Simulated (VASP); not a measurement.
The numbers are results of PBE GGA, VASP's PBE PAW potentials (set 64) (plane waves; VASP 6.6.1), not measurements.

The input files of a VASP run:

**INCAR**
```
LASPH = T   # aspherical one-centre terms
ISIF = 2
PREC = Accurate
SYSTEM = Na
ENCUT = 480
LREAL = F   # projection in real space or not
ALGO = Normal   # blocked Davidson
LWAVE = F
EDIFF = 1E-7
LCHARG = F
NELM = 100   # most electronic steps
ISMEAR = 1   # Methfessel-Paxton
GGA = PE
SIGMA = 0.1   # width (eV)
```

POSCAR:
```
Na
1
   -2.0586058256     2.0793998238     2.0586058256
    2.1001938220    -2.0793998238     2.1001938220
    2.0586058256     2.0793998238    -2.0586058256
Na
1
Direct
  0.0000000000   0.0000000000   0.0000000000
```

**KPOINTS**
```
Automatic mesh
0
Gamma
12 12 12
0 0 0
```

POTCAR, in this order: Na_pv (PBE.64 set). Program: vasp_std.

The run wrote:

OUTCAR:
```
 ion  position               nearest neighbor table
   1  0.000  0.000  0.000-
  LATTYP: Found a face centered orthorhombic cell.
 ALAT       =     4.1587996476
 B/A-ratio  =     1.4000714268
 C/A-ratio  =     1.4283556980
 Subroutine PRICEL returns:
 Original cell was already a primitive cell.
 Subroutine GETGRP returns: Found  8 space group operations
The static configuration has the point symmetry D_2h.
The dynamic configuration has the point symmetry D_2h.
 Subroutine INISYM returns: Found  8 space group operations
 Subroutine IBZKPT returns following result:
 Found    280 irreducible k-points:

 Following reciprocal coordinates:
            Coordinates               Weight
  0.000000  0.000000  0.000000      1.000000
  0.083333  0.000000 -0.000000      8.000000
  0.166667  0.000000 -0.000000      8.000000
  0.250000  0.000000 -0.000000      8.000000
  0.333333  0.000000 -0.000000      8.000000
  0.416667  0.000000 -0.000000      8.000000
  0.500000  0.000000 -0.000000      4.000000
  0.000000  0.083333  0.000000      2.000000
  0.083333  0.083333 -0.000000      8.000000
  0.166667  0.083333 -0.000000      8.000000
  0.250000  0.083333 -0.000000      8.000000
  0.333333  0.083333 -0.000000      8.000000
  0.416667  0.083333  0.000000      8.000000
  0.500000  0.083333 -0.000000      8.000000
 -0.416667  0.083333  0.000000      8.000000
 -0.333333  0.083333  0.000000      8.000000
 -0.250000  0.083333  0.000000      8.000000
 -0.166667  0.083333  0.000000      4.000000
  0.000000  0.166667  0.000000      2.000000
  0.083333  0.166667  0.000000      8.000000
  0.166667  0.166667 -0.000000      8.000000
  0.250000  0.166667 -0.000000      8.000000
  0.333333  0.166667  0.000000      8.000000
...
```

### OSZICAR
```
       N       E                     dE             d eps       ncg     rms          rms(c)
DAV:   1     0.184041937307E+02    0.18404E+02   -0.37873E+03  3948   0.792E+02
DAV:   2    -0.947738224248E+00   -0.19352E+02   -0.19348E+02  4116   0.133E+02
DAV:   3    -0.130504924832E+01   -0.35731E+00   -0.35731E+00  5054   0.257E+01
DAV:   4    -0.130806944502E+01   -0.30202E-02   -0.30202E-02  4851   0.208E+00
DAV:   5    -0.130810796832E+01   -0.38523E-04   -0.38523E-04  5110   0.198E-01    0.207E-01
DAV:   6    -0.130764884788E+01    0.45912E-03   -0.55508E-04  4627   0.376E-01    0.139E-01
DAV:   7    -0.130733739819E+01    0.31145E-03   -0.11172E-03  4312   0.452E-01    0.162E-02
DAV:   8    -0.130733063823E+01    0.67600E-05   -0.48660E-05  4823   0.157E-01    0.217E-03
DAV:   9    -0.130733093304E+01   -0.29481E-06   -0.19972E-07  4375   0.582E-03    0.993E-04
DAV:  10    -0.130733096735E+01   -0.34309E-07   -0.60982E-08  4263   0.345E-03
   1 F= -.13073310E+01 E0= -.13070988E+01  d E =-.696392E-03
```

OUTCAR:
```
------------------------ aborting loop because EDIFF is reached ----------------------------------------
  FORCE on cell =-STRESS in cart. coord.  units (eV):
  Direction    XX          YY          ZZ          XY          YZ          ZX
  --------------------------------------------------------------------------------------
  Total        0.0401410      0.0438753      0.0401410      0.0000000      0.0000000     -0.0109888
  in kB        1.7884125      1.9547896      1.7884125      0.0000000      0.0000000     -0.4895879
  external PRESSURE =       1.8438716 kB  Pullay stress =       0.0000000 kB
  volume of cell :       35.96
      direct lattice vectors                 reciprocal lattice vectors
    -2.058605826  2.079399824  2.058605826    -0.002404780  0.240453997  0.240478045
     2.100193822 -2.079399824  2.100193822     0.238073265  0.000000000  0.238073265
     2.058605826  2.079399824 -2.058605826     0.240478045  0.240453997 -0.002404780
 POSITION                                       TOTAL-FORCE (eV/Angst)
 -----------------------------------------------------------------------------------
      0.00000      0.00000      0.00000        -0.000000      0.000000     -0.000000
 -----------------------------------------------------------------------------------
    total drift:                                0.000000     -0.000000      0.000000
  FREE ENERGIE OF THE ION-ELECTRON SYSTEM (eV)
  ---------------------------------------------------
  free  energy   TOTEN  =        -1.3073309674 eV

  energy  without entropy=       -1.3066345753  energy(sigma->0) =       -1.30709884
```
(Selected blocks of OUTCAR.)

The compound is Na in the bcc structure. This cell was strained or had an atom moved on purpose.
